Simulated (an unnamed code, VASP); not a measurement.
**Ge6H (H-terminated Ge(111)) in two plane-wave programs**

Wanted: the spread between two codes on one cell, functional and k mesh. The structure shown is the end of the VASP relaxation below.

Program: the unnamed code. Level of theory: plane waves, with VASP 6.6.1 beside it; single point at PBE and band structure at PBE. Results are calculated unless marked as measured.

## Step 1: Set-up

The cell holds 14 atoms: 12 Ge and 2 H. Its edges and angles: a = 4.093 Å, b = 4.093 Å, c = 36.667 Å, α = 90.0°, β = 90.0°, γ = 60.0°. It derives from Ge. As first built, before any earlier steps moved the atoms (in the runner's words): 12 layers of Ge at this functional's lattice, H on top and H below. Vacuum lies along c.

## Step 2: VASP: relaxation, PBE

This run makes the geometry at which the two programs are then compared.

Lines of VASP's logs that name or quote its potential files are left out.

INCAR reads:

```
SYSTEM = Ge6H
PREC = Normal
ENCUT = 320
EDIFF = 1E-05
NELM = 120
ISMEAR = 0
SIGMA = 0.03
LREAL = Auto
ALGO = Fast
GGA = PE
NBANDS = 39
LORBIT = 11
LWAVE = .FALSE.
LCHARG = .FALSE.
KPAR = 4
IBRION = 2
NSW = 60
ISIF = 2
EDIFFG = -0.03
POTIM = 0.4
MAXMIX = 40
IDIPOL = 3
LDIPOL = .TRUE.
DIPOL = 0.5 0.5 0.5
```

POSCAR reads:

```
Ge6H
1.0
    4.0934265369      0.0000000000      0.0000000000
    2.0467132684      3.5450113694      0.0000000000
    0.0000000000      0.0000000000     36.6669110510
Ge H
12 2
Direct
    0.0000000000      0.0000000000      0.2607255300
    0.3333333300      0.3333333300      0.2835135800
    0.3333333300      0.3333333300      0.3518777100
    0.6666666700      0.6666666700      0.3746657600
    0.6666666700      0.6666666700      0.4430298900
    0.0000000000      0.0000000000      0.4658179300
    0.0000000000      0.0000000000      0.5341820700
    0.3333333300      0.3333333300      0.5569701100
    0.3333333300      0.3333333300      0.6253342400
    0.6666666700      0.6666666700      0.6481222900
    0.6666666700      0.6666666700      0.7164864200
    0.0000000000      0.0000000000      0.7392744700
    0.0000000000      0.0000000000      0.2181803600
    0.0000000000      0.0000000000      0.7818196400
```

KPOINTS reads:

```
Automatic mesh
0
Gamma
9 9 1
0 0 0
```

The projector-augmented-wave data sets are Ge and H (PBE family, release 64).

Run with:

```console
> mpirun -np 4 vasp_std
```

Numbers of over 12 decimals in the logs are rounded to 6 here.

Log:

```text
[banner, memory and clock lines left out]
running    4 mpi-ranks, on    1 nodes
 distrk:  each k-point on    1 cores,    4 groups
 distr:  one band on    1 cores,    1 groups

 POSCAR found type information on POSCAR GeH
 POSCAR found :  2 types and      14 ions
 LDA part: xc-table for (Slater+PW92), standard interpolation
 POSCAR, INCAR and KPOINTS ok, starting setup
 FFT: planning ... GRIDC
 FFT: planning ... GRID_SOFT
 FFT: planning ... GRID
 WAVECAR not read
 entering main loop
       N       E                     dE             d eps       ncg     rms          rms(c)
DAV:   1     0.190083234020E+03    0.19008E+03   -0.12784E+04   936   0.658E+02
DAV:   2    -0.398853547260E+02   -0.22997E+03   -0.22049E+03  1328   0.141E+02
DAV:   3    -0.603872807729E+02   -0.20502E+02   -0.20207E+02  1177   0.451E+01
DAV:   4    -0.609502214013E+02   -0.56294E+00   -0.56031E+00  1249   0.819E+00
DAV:   5    -0.609644177378E+02   -0.14196E-01   -0.14183E-01  1228   0.121E+00    0.799E+00
RMM:   6    -0.603435351755E+02    0.62088E+00   -0.31125E-01   936   0.170E+00    0.475E+00
RMM:   7    -0.600642964526E+02    0.27924E+00   -0.75642E-01   948   0.285E+00    0.589E-01
RMM:   8    -0.600605709395E+02    0.37255E-02   -0.52066E-02   953   0.946E-01    0.308E-01
RMM:   9    -0.600599744059E+02    0.59653E-03   -0.23828E-02   968   0.483E-01    0.119E-01
RMM:  10    -0.600599538952E+02    0.20511E-04   -0.34643E-03  1003   0.192E-01    0.716E-02
RMM:  11    -0.600595058468E+02    0.44805E-03   -0.20086E-03   940   0.133E-01    0.304E-02
RMM:  12    -0.600597897008E+02   -0.28385E-03   -0.56023E-04   977   0.609E-02    0.205E-02
RMM:  13    -0.600601910532E+02   -0.40135E-03   -0.16322E-04   886   0.380E-02    0.119E-02
RMM:  14    -0.600605671897E+02   -0.37614E-03   -0.89659E-05   795   0.248E-02    0.504E-03
RMM:  15    -0.600607224161E+02   -0.15523E-03   -0.40159E-05   739   0.140E-02    0.310E-03
RMM:  16    -0.600608131771E+02   -0.90761E-04   -0.11082E-05   659   0.835E-03    0.143E-03
RMM:  17    -0.600608361834E+02   -0.23006E-04   -0.34077E-06   518   0.441E-03    0.941E-04
RMM:  18    -0.600608475412E+02   -0.11358E-04   -0.11478E-06   441   0.324E-03    0.470E-04
RMM:  19    -0.600608554061E+02   -0.78649E-05   -0.25847E-07   359   0.266E-03
   1 F= -.60060855E+02 E0= -.60060671E+02  d E =-.600609E+02
[... from here on, the cycles between the ionic steps are left out ...]
   2 F= -.60071033E+02 E0= -.60070835E+02  d E =-.101781E-01
   3 F= -.60071153E+02 E0= -.60070959E+02  d E =-.102979E-01
   4 F= -.60073222E+02 E0= -.60073023E+02  d E =-.206858E-02
   5 F= -.60076197E+02 E0= -.60075971E+02  d E =-.504367E-02
   6 F= -.60076247E+02 E0= -.60076016E+02  d E =-.509350E-02
   7 F= -.60077131E+02 E0= -.60076937E+02  d E =-.884572E-03
   8 F= -.60077231E+02 E0= -.60077052E+02  d E =-.983816E-03
   9 F= -.60077838E+02 E0= -.60077653E+02  d E =-.607341E-03
  10 F= -.60077860E+02 E0= -.60077674E+02  d E =-.629694E-03
 curvature:  -1.68 expect dE=-0.292E-03 dE for cont linesearch -0.181E-06
 trial: gam= 0.11073 g(F)=  0.174E-03 g(S)=  0.000E+00 ort = 0.103E-04 (trialstep = 0.183E+01)
 search vector abs. value=  0.188E-03
 bond charge predicted
       N       E                     dE             d eps       ncg     rms          rms(c)
DAV:   1    -0.600779240848E+02   -0.66618E-04   -0.61943E-03   985   0.281E-01    0.263E-02
RMM:   2    -0.600779608132E+02   -0.36728E-04   -0.45188E-04   937   0.744E-02    0.241E-02
RMM:   3    -0.600779778444E+02   -0.17031E-04   -0.58242E-05   773   0.269E-02    0.209E-02
RMM:   4    -0.600779708198E+02    0.70247E-05   -0.17465E-05   632   0.132E-02
  11 F= -.60077971E+02 E0= -.60077769E+02  d E =-.110499E-03
 trial-energy change:   -0.000110  1 .order   -0.000107   -0.000319    0.000106
 step:   1.3725(harm=  1.3725)  dis= 0.00160  next Energy=   -60.077980 (dE=-0.120E-03)
 reached required accuracy - stopping structural energy minimisation
```

Parts of OUTCAR (step 2):

```text
ion  position               nearest neighbor table
   1  0.000  0.000  0.261-  13 1.56   2 2.51   2 2.51   2 2.51
   2  0.333  0.333  0.284-   3 2.51   1 2.51   1 2.51   1 2.51
   3  0.333  0.333  0.352-   2 2.51   4 2.51   4 2.51   4 2.51
   4  0.667  0.667  0.375-   5 2.51   3 2.51   3 2.51   3 2.51
   5  0.667  0.667  0.443-   4 2.51   6 2.51   6 2.51   6 2.51
   6  0.000  0.000  0.466-   5 2.51   5 2.51   5 2.51   7 2.51
   7  0.000  0.000  0.534-   8 2.51   8 2.51   8 2.51   6 2.51
   8  0.333  0.333  0.557-   9 2.51   7 2.51   7 2.51   7 2.51
   9  0.333  0.333  0.625-   8 2.51  10 2.51  10 2.51  10 2.51
  10  0.667  0.667  0.648-  11 2.51   9 2.51   9 2.51   9 2.51
  11  0.667  0.667  0.716-  10 2.51  12 2.51  12 2.51  12 2.51
  12  0.000  0.000  0.739-  14 1.56  11 2.51  11 2.51  11 2.51
  13  0.000  0.000  0.218-   1 1.56
  14  0.000  0.000  0.782-  12 1.56

  LATTYP: Found a hexagonal cell.
 ALAT       =     4.0934265368
 C/A-ratio  =     8.9575104674

 Subroutine GETGRP returns: Found 12 space group operations
 (whereof 12 operations were pure point group operations)

The static configuration has the point symmetry D_3d.

 Found     12 irreducible k-points:

   k-points           NKPTS =     12   k-points in BZ     NKDIM =     12   number of bands    NBANDS=     39

   dimension x,y,z NGX =    18 NGY =   18 NGZ =  160
   dimension x,y,z NGXF=    36 NGYF=   36 NGZF=  320

   ENCUT  =  320.0 eV  23.52 Ry    4.85 a.u.   5.97  5.97 53.48*2*pi/ulx,y,z

   NELECT =      50.0000    total number of electrons

 k-points in reciprocal lattice and weights: Automatic mesh
   0.00000000  0.00000000  0.00000000       0.012
   0.11111111  0.00000000  0.00000000       0.074
   0.22222222  0.00000000  0.00000000       0.074
   0.33333333  0.00000000  0.00000000       0.074
   0.44444444  0.00000000  0.00000000       0.074
   0.22222222  0.11111111  0.00000000       0.074
   0.33333333  0.11111111  0.00000000       0.148
   0.44444444  0.11111111  0.00000000       0.148
  -0.44444444  0.11111111  0.00000000       0.074
   0.44444444  0.22222222  0.00000000       0.074
  -0.44444444  0.22222222  0.00000000       0.148
  -0.33333333  0.33333333  0.00000000       0.025

 dipolmoment           0.000000      0.000000     -0.000000 electrons x Angstroem

 average (electrostatic) potential at core
       1 -36.7939       2 -36.8400       3 -36.8573       4 -36.8656       5 -36.8522
       6 -36.8546       7 -36.8546       8 -36.8522       9 -36.8656      10 -36.8573
      11 -36.8400      12 -36.7939      13 -37.1063      14 -37.1063

 E-fermi :  -0.1860

 k-point     1 :       0.0000    0.0000    0.0000
  band No.  band energies     occupation
    ...
     22      -0.4621      2.00000
     23      -0.4621      2.00000
     24      -0.2092      1.72603
     25      -0.2092      1.72602
     26      -0.1733      0.54794
     27      -0.0905      0.00001
     28       0.0130      0.00000
     29       0.1922      0.00000
     30       0.4413      0.00000
     31       0.5013      0.00000
    ...

 k-point     2 :       0.1111    0.0000    0.0000
  band No.  band energies     occupation
    ...
     21      -1.2946      2.00000
     22      -0.9863      2.00000
     23      -0.7757      2.00000
     24      -0.6693      2.00000
     25      -0.4075      2.00000
     26       0.8654      0.00000
     27       0.9687      0.00000
     28       1.0514      0.00000
     29       1.2016      0.00000
     30       1.3208      0.00000
    ...

 k-point     3 :       0.2222    0.0000    0.0000
  band No.  band energies     occupation
    ...
     21      -1.7917      2.00000
     22      -1.4624      2.00000
     23      -1.1562      2.00000
     24      -1.1252      2.00000
     25      -0.8523      2.00000
     26       0.7499      0.00000
     27       1.2026      0.00000
     28       1.3732      0.00000
     29       1.4106      0.00000
     30       1.4532      0.00000
    ...

  Total       -0.8975265     -0.8975265     -1.3179505      0.0000000      0.0000000     -0.0000000
  in kB       -2.7025822     -2.7025822     -3.9685396      0.0000000      0.0000000     -0.0000000
  external PRESSURE =      -3.1245680 kB  Pullay stress =       0.0000000 kB

  energy-cutoff  :      320.00
  volume of cell :      532.08
      direct lattice vectors                 reciprocal lattice vectors
     4.093426537  0.000000000  0.000000000     0.244294112 -0.141043271  0.000000000
     2.046713268  3.545011369  0.000000000     0.000000000  0.282086542  0.000000000
     0.000000000  0.000000000 36.666911051     0.000000000  0.000000000  0.027272546

 POSITION                                       TOTAL-FORCE (eV/Angst)
 -----------------------------------------------------------------------------------
      4.09343      0.00000      9.59591         0.000000     -0.000000     -0.016866
      2.04671      1.18167     10.38709        -0.000000      0.000000      0.006958
      2.04671      1.18167     12.88323         0.000000     -0.000000      0.011202
      4.09343      2.36334     13.71987        -0.000000      0.000000     -0.001465
      4.09343      2.36334     16.23020        -0.000000     -0.000000      0.012269
      0.00000      0.00000     17.07686        -0.000000      0.000000     -0.003167
      0.00000      0.00000     19.59005        -0.000000     -0.000000      0.003167
      2.04671      1.18167     20.43671        -0.000000     -0.000000     -0.012269
      2.04671      1.18167     22.94704        -0.000000     -0.000000      0.001465
      4.09343      2.36334     23.78368        -0.000000      0.000000     -0.011202
      4.09343      2.36334     26.27982        -0.000000     -0.000000     -0.006958
      0.00000      0.00000     27.07100         0.000000      0.000000      0.016866
      0.00000      0.00000      8.02112        -0.000000      0.000000      0.027847
      0.00000      0.00000     28.64579        -0.000000     -0.000000     -0.027847
 -----------------------------------------------------------------------------------
    total drift:                                0.000000     -0.000000     -0.000000

  FREE ENERGIE OF THE ION-ELECTRON SYSTEM (eV)
  ---------------------------------------------------
  free  energy   TOTEN  =       -60.0779708198 eV

  energy  without entropy=      -60.0775666290  energy(sigma->0) =      -60.07776872

 reached required accuracy - stopping structural energy minimisation

 vacuum level on the upper side and lower side of the slab         4.103         4.103

 total charge
# of ion       s       p       d       tot
------------------------------------------
    1        1.112   1.271   0.066   2.448
    2        1.125   1.221   0.053   2.399
    3        1.132   1.202   0.053   2.387
    4        1.135   1.194   0.053   2.382
    5        1.136   1.191   0.052   2.379
    6        1.137   1.189   0.052   2.378
    7        1.137   1.189   0.052   2.378
    8        1.136   1.191   0.052   2.379
    9        1.135   1.194   0.053   2.382
   10        1.132   1.202   0.053   2.387
   11        1.125   1.221   0.053   2.399
   12        1.112   1.271   0.066   2.448
   13        0.529   0.010   0.000   0.539
   14        0.529   0.010   0.000   0.539
--------------------------------------------------
tot         14.611  14.555   0.657  29.823

[... 3 further parts left out ...]
```

CONTCAR:

```
Ge6H
   1.00000000000000
     4.0934265369000000    0.0000000000000000    0.0000000000000000
     2.0467132684000000    3.5450113694000001    0.0000000000000000
     0.0000000000000000    0.0000000000000000   36.6669110509999996
  Ge              H
    12     2
Direct
     1.0000000000000000    0.0000000000000000    0.2617049720370374
     0.3333333300000021    0.3333333300000021    0.2832822904219595
     0.3333333300000021    0.3333333300000021    0.3513585218619392
     0.6666666699999979    0.6666666699999979    0.3741757417433828
     0.6666666699999979    0.6666666699999979    0.4426390032430632
     0.0000000000000000    0.0000000000000000    0.4657294368030033
     0.0000000000000000    0.0000000000000000    0.5342705631969967
     0.3333333300000021    0.3333333300000021    0.5573609967569370
     0.3333333300000021    0.3333333300000021    0.6258242582566171
     0.6666666699999979    0.6666666699999979    0.6486414781380607
     0.6666666699999979    0.6666666699999979    0.7167177095780407
     0.0000000000000000    0.0000000000000000    0.7382950279629625
     0.0000000000000000    0.0000000000000000    0.2187564406173915
     0.0000000000000000    0.0000000000000000    0.7812435593826084
```

The gap is read on the k-mesh alone, so it is an upper bound where the band edges lie off the mesh. The gap is under twice the smearing width, so the edge states are partly filled and the run can't tell a small gap from a semimetal. The data set Ge keeps the semicore shell frozen, which is cheaper and a little less accurate. The run keeps the 12 symmetry operations of its start, so it cannot find a distortion of lower symmetry.

(Continued in part 2 of 3.)

[Lines on the potential files, build, host, timing and source positions are cut from VASP's logs without a mark.]

[Logs are printed without paths, hosts, clocks, repeated set-up lines and the standing remarks that a program may print on its own settings, such as how far it seeks lower states.]

[Hosts, paths, dates, database ids (printed as entryN), source tags and the programs' standing remarks are cut or masked in the printed files.]
